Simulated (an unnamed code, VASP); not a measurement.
**ZrS2 (1T ZrS2 monolayer): VASP beside the unnamed code**

Aim: how closely do two programs agree when they are given the same cell, functional and k mesh? Of the first pair: The structure shown is the start of the unnamed-code relaxation below; VASP solves that cell, so the two are compared at the walk's first step.

Main program and level: unnamed code; plane waves, with VASP 6.6.1 beside it; PBE.

## (1) Starting point

The cell holds 3 atoms: 1 Zr and 2 S. Cell: a = 3.842 Å, b = 3.842 Å, c = 16.230 Å, α = 90.0°, β = 90.0°, γ = 120.0°. As first built, before any earlier steps moved the atoms or strained the cell (in the runner's words): own sheet built from covalent radii; start for a relaxation. Vacuum lies along c.

## (2) the unnamed code: relaxation, PBE

The unnamed code runs on its default PAW (the set named soft_2) files.

The two programs are compared at the cell with which this relaxation starts, whose forces are those of its first step.

Contents of input.yaml:

```yaml
crystal:
  lattice:
    - [3.8416, 0.0, 0.0]
    - [-1.9208, 3.326923, 0.0]
    - [0.0, 0.0, 16.23]
  atoms:
    - { symbol: Zr, position: [0.0, 0.0, 0.5] }
    - { symbol: S, position: [0.33333333, 0.66666667, 0.5995455] }
    - { symbol: S, position: [0.66666667, 0.33333333, 0.4004545] }
kpoints:
  mp_grid: { grid: [5, 5, 1] }
scf:
  occupations: { method: fermi_dirac, width: 0.05 }
  max_iter: 100
hamiltonian:
  xc: pbe
relax:
  adjacent_minimum: "off"
  f_tol: 0.05
  max_steps: 40
  cell: { fix: [c, alpha, beta] }
```

Run with:

```bash
$ dft run input.yaml --threads 4 --pin off --max-ram 10240MiB --backend cpu --events-out ev --progress --plain --runs-dir out
```

Numbers of over 12 decimals in the logs are rounded to 6 here.

The log of the run:

```text
Engine: dft, x86_64-unknown-linux-gnu
Pseudopotentials: kind: paw
Pseudopotential: Zr, paw, valence charge 12, recommended cutoff 420 eV (normal), Zr.paw
Pseudopotential: S, paw, valence charge 6, recommended cutoff 420 eV (normal), S.paw
Functional definition: PBE
  parameter kappa = 0.804
  parameter beta = 0.066725
  exchange = pbe_x(kappa = kappa, mu = beta*pi^2/3)
  correlation = pbe_c(beta = beta)
Crystal: 3 atoms, lattice volume = 207.431 Å³
Basis set: ecut = 420 eV, 4015 PW (Γ), exchange–correlation on 54×54×240 points (8 copies of the dense FFT grid, shifted against one another)
Bands: 16, of which v1, the nominal top of the filled ones, is band 12 counted from 1 (11 counted from 0)
Symmetry: 12 space group operations
Space group: P-3m1 (ITA 164), of the structure as read, at distance tolerance 5.9e-5 Å
k-points: 5 of 25
Non-local potential: Zr, projectors of the file, l = 0: 3, l = 1: 2, l = 2: 2, l = 3: 2
Non-local potential: S, projectors of the file, l = 0: 2, l = 1: 2, l = 2: 2
PAW form: soft (Blöchl's): semilocal exchange-correlation on the pseudo side does not see the compensation charge
PAW one-centre angular grid: Zr, 590 points (default); XC on 64 Gauss nodes
PAW one-centre angular grid: S, 110 points (default); XC on 64 Gauss nodes
Initial density: superposition of atomic densities (neutral atoms: chi_scale 0, normalization atom), corrected by the library's trained network
Initial wavefunctions: pseudopotential atomic-orbital guess
Functional: x = pbe(κ = 0.804, μ = 0.219515), c = pbe(β = 0.066725)
SCF iter   1: F=—  HF=-5991.994117 eV  |F-HF|=—  |Δ(HF+E_count)|=         —  Δρ=7.05e-4  dr2=1.65e-3  ethr=1.77e-3  ⟨swp⟩=7.0  Hψ=465  notcnv=0
preconditioner: auto → none  [insulator: Δε(μ)=0.988 eV  Ē_g=6.800 eV  σ=0.050 eV  W_gap=1.00  n_scr=14 (ndim 8)  ℏωp=10.3 eV  f_vac=0.592  D(μ)=0.00/eV (n_scr^D=0)  ε∞_Penn≈3.3]
SCF iter   2: F=—  HF=-5991.997093 eV  |F-HF|=—  |Δ(HF+E_count)|=   2.98e-3  Δρ=4.44e-4  dr2=8.20e-4  ethr=6.86e-6  ⟨swp⟩=3.4  Hψ=203  notcnv=0
SCF iter   3: F=—  HF=-5991.997880 eV  |F-HF|=—  |Δ(HF+E_count)|=   7.88e-4  Δρ=4.63e-4  dr2=1.75e-3  ethr=3.42e-6  ⟨swp⟩=2.0  Hψ=111  notcnv=0
SCF iter   4: F=—  HF=-5991.997861 eV  |F-HF|=—  |Δ(HF+E_count)|=   1.96e-5  Δρ=1.06e-4  dr2=2.69e-5  ethr=3.42e-6  ⟨swp⟩=2.0  Hψ=110  notcnv=0
SCF iter   5: F=—  HF=-5991.998084 eV  |F-HF|=—  |Δ(HF+E_count)|=   2.24e-4  Δρ=3.56e-5  dr2=2.68e-6  ethr=1.12e-7  ⟨swp⟩=2.4  Hψ=114  notcnv=0
SCF iter   6: F=—  HF=-5991.998101 eV  |F-HF|=—  |Δ(HF+E_count)|=   1.69e-5  Δρ=7.21e-6  dr2=2.56e-7  ethr=1.12e-8  ⟨swp⟩=2.8  Hψ=142  notcnv=0
SCF iter   7: F=-5991.998101 eV  HF=-5991.998101 eV  |F-HF|=9.80e-10  |Δ(HF+E_count)|=   1.39e-8  Δρ=2.51e-6  dr2=2.43e-8  ethr=4.17e-10  ⟨swp⟩=4.6  Hψ=286  notcnv=0
SCF 1 converged in 7 iterations: F = -5991.998101 eV  dr2 = 2.43e-8
  greatest PAW one-centre occupation: 0.995 electrons in one spin orbital (limit 2), on the Zr atom at site 0 (counted from 0), in its partial waves of l = 0
relax step   1: F+E_penalty+E_count = -5991.99810123 eV  Δ(F+E_penalty+E_count) = +0.000e0 eV  max|allowed force component| = 2.058e0 eV/Å  Δτ_max = 0.0000 Å  P = -4.538 GPa  Ω = 207.431 Å³  fix = [c, alpha, beta]  reactions: c -5.136 GPa  (7 SCF iters, dr2 threshold 1.00e-7 eV, accepted)
[...]
relax step   2: F+E_penalty+E_count = -5992.57398374 eV  Δ(F+E_penalty+E_count) = -5.759e-1 eV  max|allowed force component| = 2.155e-1 eV/Å  Δτ_max = 0.1968 Å  P = -1.230 GPa  Ω = 201.782 Å³  energy of the carried Pulay correction = +1.303e-4 eV  fix = [c, alpha, beta]  reactions: c -0.486 GPa  (7 SCF iters, dr2 threshold 3.00e-7 eV, accepted)
[...]
relax step   3: F+E_penalty+E_count = -5992.61847254 eV  Δ(F+E_penalty+E_count) = -4.449e-2 eV  max|allowed force component| = 1.715e-1 eV/Å  Δτ_max = 0.0083 Å  P = +0.305 GPa  Ω = 191.726 Å³  energy of the carried Pulay correction = +3.714e-4 eV  fix = [c, alpha, beta]  reactions: c +0.409 GPa  (6 SCF iters, dr2 threshold 3.00e-7 eV, accepted)
[...]
relax step   4: F+E_penalty+E_count = -5992.62114370 eV  Δ(F+E_penalty+E_count) = -2.671e-3 eV  max|allowed force component| = 1.395e-2 eV/Å  Δτ_max = 0.0172 Å  P = -0.021 GPa  Ω = 191.691 Å³  energy of the carried Pulay correction = +3.722e-4 eV  fix = [c, alpha, beta]  reactions: c -0.034 GPa  (5 SCF iters, dr2 threshold 3.00e-7 eV, accepted)
[...]
relax step   5: F+E_penalty+E_count = -5992.62073796 eV  Δ(F+E_penalty+E_count) = +4.057e-4 eV  max|allowed force component| = 1.359e-2 eV/Å  Δτ_max = 0.0000 Å  P = -0.021 GPa  Ω = 191.691 Å³  fix = [c, alpha, beta]  reactions: c -0.033 GPa  stress off target by 1.50e-2 GPa on what of the cell is left free  SCF on the basis re-selected at this cell (its energy is not comparable with the rows above)  (6 SCF iters)
basis re-selected at this cell: Δ(F+E_penalty+E_count) = +4.057e-4 eV, ΔP = +0.000 GPa vs the last step (what re-selecting the basis moved, of the pressure what is left beyond the Pulay correction that the steps carried, after the strain that the cell walked since its last selection, with what the two solves' SCF thresholds leave and, on support functions, any second-order correction that the steps lacked; it is no measure of the basis error at this ecutwfc). The dense FFT grid was sized anew with the basis: this SCF ran on 25×25×120 points, the steps before it on 27×27×120, so part of this shift can come from that change (see relax.cell in the input reference). [rest of the remark cut]
SCF converged after 6 iterations
Free energy (F): -5992.620738 eV
Harris-Foulkes:  -5992.620738 eV  (|F-HF|=1.82e-12)
Internal energy: -5992.620737 eV  (E = F + TS)
E sigma→0 (E₀):  -5992.620737 eV
Entropy (-TS):   -0.000001 eV (-0.000 meV/atom)
Fermi energy:    -1.102601 eV
--- Per-component energies (eV) ---
  E_band       = -371.619086
  E_kinetic    = 545.595283
  E_local      = -7724.730464  (includes V_loc(G=0)·N_el)
  E_nonlocal   = 134.425730
  E_hartree    = 3564.259242
  E_xc         = -356.413786
  E_vxc        = -366.313482  (∫ρ·V_xc dr)
  E_paw        = -4153.756977  (= ΣΔE_a)
  E_vpaw       = -89.114681  (= ΣTr[D̂ρ^β])
  E_aug_tail   = 0.000027  (compensation charges beyond the density's cutoff)
  E_ewald      = 1998.000209
  E_smearing   = -0.000001  (= −TS)
  E_closure    = -0.000000  (closes the sum)
  Σ components = -5992.620738   (vs F -5992.620738, Δ=0.00e0)
--- Forces (eV/Å), atoms counted from 1 ---
  atom   1  Zr    -0.00000000     0.00000000     0.00000000
  atom   2  S     -0.00000000     0.00000000    -0.01359073
  atom   3  S     -0.00000000    -0.00000000     0.01359073
  max |Σ_I F_I| component: 2.78e-17 eV/Å
--- Stress (GPa, compression-positive) ---
       -0.014982       0.000000      -0.000000
       -0.000000      -0.014982      -0.000000
        0.000000      -0.000000      -0.032887
  P = ⅓ Tr σ = -0.0210 GPa (-0.210 kbar)
--- Relaxed structure (4 steps of the walk, 4 accepted, 1 SCFs on fresh bases) ---
  F+E_penalty+E_count = -5992.62073796 eV   max|allowed force component| = 1.359e-2 eV/Å   (the final SCF, on the basis selected at the relaxed cell)
  cell:  # Å, volume = 191.6911 Å³
    - [3.692975, 0.0, 0]
    - [-1.846488, 3.198210, 0]
    - [0, 0, 16.23]
  atoms:
    - { symbol: Zr, position: [0, 0, 0.5] }
    - { symbol: S, position: [0.333333, 0.666667, 0.588989] }
    - { symbol: S, position: [0.666667, 0.333333, 0.411011] }
```

Wall time 2.8 s (4 threads of Intel Xeon Platinum 8488C (Sapphire Rapids), shared host); peak memory 0.51 GiB.

Reading the cycles: dr2 is the Hartree energy of the density residual (eV), the measure of convergence; HF is the Harris–Foulkes estimate of the energy, which meets the free energy F at convergence.

## (3) VASP: single point, PBE, start cell, pair 1

The same cell, functional, mesh and smearing now go to VASP, with its own data sets.

Lines of VASP's logs that name or quote its potential files are left out.

Contents of INCAR:

```
SYSTEM = ZrS2
PREC = Accurate
ENCUT = 400
EDIFF = 1E-06
NELM = 120
ISMEAR = -1
SIGMA = 0.05
LREAL = .FALSE.
ALGO = Normal
GGA = PE
NBANDS = 18
LASPH = .TRUE.
LORBIT = 11
LWAVE = .FALSE.
LCHARG = .FALSE.
ISIF = 2
GGA_COMPAT = .FALSE.
EFERMI = MIDGAP
```

Contents of POSCAR:

```
ZrS2
1.0
    3.8416000000      0.0000000000      0.0000000000
   -1.9208000000      3.3269230000      0.0000000000
    0.0000000000      0.0000000000     16.2300000000
Zr S
1 2
Direct
    0.0000000000      0.0000000000      0.5000000000
    0.3333333834      0.6666667669      0.5995454713
    0.6666666166      0.3333332331      0.4004545287
```

Contents of KPOINTS:

```
Automatic mesh
0
Gamma
5 5 1
0 0 0
```

Potentials, in the order of the species: Zr_sv and S (PBE family, release 64).

Run with:

```bash
$ mpirun -np 1 vasp_std
```

The log of the run:

```text
[banner, memory and clock lines left out]
running    1 mpi-ranks, on    1 nodes
 distrk:  each k-point on    1 cores,    1 groups
 distr:  one band on    1 cores,    1 groups

 POSCAR found type information on POSCAR ZrS
 POSCAR found :  2 types and       3 ions
 LDA part: xc-table for (Slater+PW92), standard interpolation
 POSCAR, INCAR and KPOINTS ok, starting setup
 FFT: planning ... GRIDC
 FFT: planning ... GRID_SOFT
 FFT: planning ... GRID
 WAVECAR not read
 entering main loop
       N       E                     dE             d eps       ncg     rms          rms(c)
DAV:   1     0.160577408501E+03    0.16058E+03   -0.95146E+03   212   0.863E+02
DAV:   2    -0.462888287310E+01   -0.16521E+03   -0.16236E+03   238   0.223E+02
DAV:   3    -0.231550447555E+02   -0.18526E+02   -0.18481E+02   318   0.671E+01
DAV:   4    -0.236169235888E+02   -0.46188E+00   -0.46108E+00   254   0.106E+01
DAV:   5    -0.236622867419E+02   -0.45363E-01   -0.45355E-01   286   0.200E+00    0.112E+01
DAV:   6    -0.208516939338E+02    0.28106E+01   -0.10565E+01   206   0.158E+01    0.603E+00
DAV:   7    -0.207974439859E+02    0.54250E-01   -0.65741E-01   234   0.445E+00    0.328E+00
DAV:   8    -0.207890798622E+02    0.83641E-02   -0.17417E-01   222   0.249E+00    0.588E-01
DAV:   9    -0.207885538843E+02    0.52598E-03   -0.21087E-02   246   0.965E-01    0.598E-01
DAV:  10    -0.207889022916E+02   -0.34841E-03   -0.15158E-03   244   0.310E-01    0.227E-01
DAV:  11    -0.207887268399E+02    0.17545E-03   -0.54151E-04   248   0.154E-01    0.661E-02
DAV:  12    -0.207886868445E+02    0.39995E-04   -0.10243E-04   248   0.556E-02    0.542E-02
DAV:  13    -0.207887301742E+02   -0.43330E-04   -0.66698E-05   212   0.347E-02    0.836E-03
DAV:  14    -0.207887869777E+02   -0.56804E-04   -0.25987E-05   232   0.204E-02    0.216E-02
DAV:  15    -0.207888181488E+02   -0.31171E-04   -0.94582E-06   232   0.136E-02    0.156E-02
DAV:  16    -0.207888412529E+02   -0.23104E-04   -0.18135E-06   222   0.681E-03    0.599E-03
DAV:  17    -0.207888720790E+02   -0.30826E-04   -0.11038E-06   184   0.430E-03    0.198E-03
DAV:  18    -0.207888879475E+02   -0.15869E-04   -0.48969E-07   182   0.271E-03    0.397E-03
DAV:  19    -0.207888954201E+02   -0.74726E-05   -0.35392E-07   164   0.187E-03    0.139E-03
DAV:  20    -0.207888970218E+02   -0.16017E-05   -0.78588E-08   142   0.939E-04    0.183E-04
DAV:  21    -0.207888972699E+02   -0.24806E-06   -0.14163E-08   120   0.414E-04
   1 F= -.20788897E+02 E0= -.20788890E+02  d E =-.146726E-04
```

Hardware: 1 MPI rank of Intel Xeon Platinum 8488C (Sapphire Rapids), shared host.

OUTCAR, selected parts (step 3):

```text
ion  position               nearest neighbor table
   1  0.000  0.000  0.500-   2 2.74   3 2.74   3 2.74   2 2.74   3 2.74   2 2.74
   2  0.333  0.667  0.600-   1 2.74   1 2.74   1 2.74
   3  0.667  0.333  0.400-   1 2.74   1 2.74   1 2.74

  LATTYP: Found a hexagonal cell.
 ALAT       =     3.8416000000
 C/A-ratio  =     4.2248021658

 Subroutine GETGRP returns: Found 12 space group operations
 (whereof 12 operations were pure point group operations)

The static configuration has the point symmetry D_3d.

 Found      5 irreducible k-points:

   k-points           NKPTS =      5   k-points in BZ     NKDIM =      5   number of bands    NBANDS=     18

   dimension x,y,z NGX =    28 NGY =   28 NGZ =  108
   dimension x,y,z NGXF=    56 NGYF=   56 NGZF=  216

   ENCUT  =  400.0 eV  29.40 Ry    5.42 a.u.   6.26  6.26 26.47*2*pi/ulx,y,z

   NELECT =      24.0000    total number of electrons

 k-points in reciprocal lattice and weights: Automatic mesh
   0.00000000  0.00000000  0.00000000       0.040
   0.20000000 -0.00000000  0.00000000       0.240
   0.40000000  0.00000000  0.00000000       0.240
   0.20000000  0.20000000  0.00000000       0.240
   0.40000000  0.20000000  0.00000000       0.240

 average (electrostatic) potential at core
       1 -87.5354       2 -93.1193       3 -93.1193

 E-fermi :  -2.3815

 k-point     1 :       0.0000    0.0000    0.0000
  band No.  band energies     occupation
    ...
      8      -4.7913      2.00000
      9      -4.7913      2.00000
     10      -3.5831      2.00000
     11      -2.8509      1.99983
     12      -2.8509      1.99983
     13      -1.3168      0.00000
     14      -1.3168      0.00000
     15      -0.8637      0.00000
     16       1.2651      0.00000
     17       1.2651      0.00000
    ...

 k-point     2 :       0.2000   -0.0000    0.0000
  band No.  band energies     occupation
    ...
      8      -5.2875      2.00000
      9      -4.6771      2.00000
     10      -4.3098      2.00000
     11      -3.3843      2.00000
     12      -3.3230      2.00000
     13      -1.4593      0.00000
     14      -0.6666      0.00000
     15      -0.3994      0.00000
     16       0.8433      0.00000
     17       1.2518      0.00000
    ...

 k-point     3 :       0.4000    0.0000    0.0000
  band No.  band energies     occupation
    ...
      8      -5.3363      2.00000
      9      -4.7660      2.00000
     10      -4.7034      2.00000
     11      -3.8710      2.00000
     12      -3.6211      2.00000
     13      -1.8572      0.00006
     14      -0.1133      0.00000
     15       0.1276      0.00000
     16       1.5119      0.00000
     17       1.8035      0.00000
    ...

  Total       -5.5251749     -5.5251743     -6.6715076      0.0000000      0.0000000     -0.0000000
  in kB      -42.6759505    -42.6759456    -51.5301200      0.0000000      0.0000000     -0.0000000
  external PRESSURE =     -45.6273387 kB  Pullay stress =       0.0000000 kB

  energy-cutoff  :      400.00
  volume of cell :      207.43
      direct lattice vectors                 reciprocal lattice vectors
     3.841600000  0.000000000  0.000000000     0.260308205  0.150289021  0.000000000
    -1.920800000  3.326923000  0.000000000     0.000000000  0.300578042  0.000000000
     0.000000000  0.000000000 16.230000000     0.000000000  0.000000000  0.061614295

 POSITION                                       TOTAL-FORCE (eV/Angst)
 -----------------------------------------------------------------------------------
      0.00000      0.00000      8.11500        -0.000000      0.000000      0.000000
     -0.00000      2.21795      9.73062         0.000000     -0.000000     -2.053085
      1.92080      1.10897      6.49938        -0.000000      0.000000      2.053085
 -----------------------------------------------------------------------------------
    total drift:                                0.000000      0.000000      0.000000

  FREE ENERGIE OF THE ION-ELECTRON SYSTEM (eV)
  ---------------------------------------------------
  free  energy   TOTEN  =       -20.7888972699 eV

  energy  without entropy=      -20.7888825973  energy(sigma->0) =      -20.78888993

 total charge
# of ion       s       p       d       tot
------------------------------------------
    1        2.150   5.988   1.264   9.402
    2        1.348   2.322   0.000   3.670
    3        1.348   2.322   0.000   3.670
--------------------------------------------------
tot          4.846  10.633   1.264  16.743

[... 2 further parts left out ...]
```

## (4) Side by side

Known differences besides the potentials themselves: the cutoff is 420 eV in the unnamed code and 400 eV in VASP. Total energies have different zeros and are not compared.

Forces (eV/Å; atoms numbered as in POSCAR):

```
atom       unnamed x, y, z          VASP x, y, z
 Zr1   0.000, 0.000, 0.000   0.000, 0.000, 0.000
  S2  0.000, 0.000, -2.058  0.000, 0.000, -2.053
  S3   0.000, 0.000, 2.058   0.000, 0.000, 2.053
```

The forces differ by 2.2 meV/Å r.m.s., which is 0.2 % of the r.m.s. force of 0.968 eV/Å (both taken over all components). Where the cell holds vacuum, a pressure given here is an average over it and none of the material.

## (5) the unnamed code: relaxation, PBE

This run makes the geometry at which the two programs are then compared.

The structure compared here is the end of the unnamed-code relaxation.

This is the run of step 2 again, met here at its other cell.

## (6) VASP: single point, PBE, cell relaxed in part, pair 2

The same cell, functional, mesh and smearing now go to VASP, with its own data sets.

Edit INCAR of step 3 so:

```diff
@@ -2,3 +2,3 @@
 PREC = Accurate
-ENCUT = 400
+ENCUT = 500
 EDIFF = 1E-06
```

Contents of POSCAR:

```
ZrS2
1.0
    3.6929751809      0.0000000000      0.0000000000
   -1.8464875904      3.1982103222      0.0000000000
    0.0000000000      0.0000000000     16.2300000000
Zr S
1 2
Direct
    0.0000000000      0.0000000000      0.5000000000
    0.3333333333      0.6666666667      0.5889888997
    0.6666666667      0.3333333333      0.4110111003
```

KPOINTS is that of step 3.

Run with:

```bash
$ mpirun -np 1 vasp_std
```

The log of the run:

```text
[... set-up lines as in an earlier step ...]
 entering main loop
       N       E                     dE             d eps       ncg     rms          rms(c)
DAV:   1     0.150327976579E+03    0.15033E+03   -0.10783E+04   220   0.102E+03
DAV:   2    -0.801905627807E+01   -0.15835E+03   -0.15643E+03   246   0.240E+02
DAV:   3    -0.232043035504E+02   -0.15185E+02   -0.15143E+02   316   0.629E+01
DAV:   4    -0.236167180383E+02   -0.41241E+00   -0.41177E+00   262   0.105E+01
[...]
DAV:  19    -0.214096431426E+02   -0.77538E-05   -0.49701E-07   192   0.200E-03    0.583E-04
DAV:  20    -0.214096452309E+02   -0.20883E-05   -0.12177E-07   150   0.969E-04    0.864E-04
DAV:  21    -0.214096456467E+02   -0.41577E-06   -0.20590E-08   130   0.447E-04
   1 F= -.21409646E+02 E0= -.21409645E+02  d E =-.112940E-05
```

From OUTCAR (step 6):

```text
  Total       -0.0399022     -0.0399022     -0.0418531     -0.0000000      0.0000000      0.0000000
  in kB       -0.3335072     -0.3335072     -0.3498132     -0.0000000      0.0000000      0.0000000
  external PRESSURE =      -0.3389425 kB  Pullay stress =       0.0000000 kB

 POSITION                                       TOTAL-FORCE (eV/Angst)
 -----------------------------------------------------------------------------------
      0.00000      0.00000      8.11500         0.000000     -0.000000      0.000000
     -0.00000      2.13214      9.55929         0.000000      0.000000     -0.005613
      1.84649      1.06607      6.67071        -0.000000      0.000000      0.005613
 -----------------------------------------------------------------------------------
    total drift:                                0.000000      0.000000      0.000000

  FREE ENERGIE OF THE ION-ELECTRON SYSTEM (eV)
  ---------------------------------------------------
  free  energy   TOTEN  =       -21.4096456467 eV

  energy  without entropy=      -21.4096445173  energy(sigma->0) =      -21.40964508

[... 1 part as in an earlier step ...]

[... 2 further parts left out ...]
[key lines of the parts left out:]
E-fermi :  -1.9576
```

[end of part 1 of 2]

[Lines on the potential files, build, host, timing and source positions are cut from VASP's logs without a mark.]

[Logs are printed without paths, hosts, clocks, repeated set-up lines and the standing remarks that a program may print on its own settings, such as how far it seeks lower states.]

[Hosts, paths, dates, database ids (printed as entryN), source tags and the programs' standing remarks are cut or masked in the printed files.]

[VASP runs that did not converge can be left out without a line of their own.]
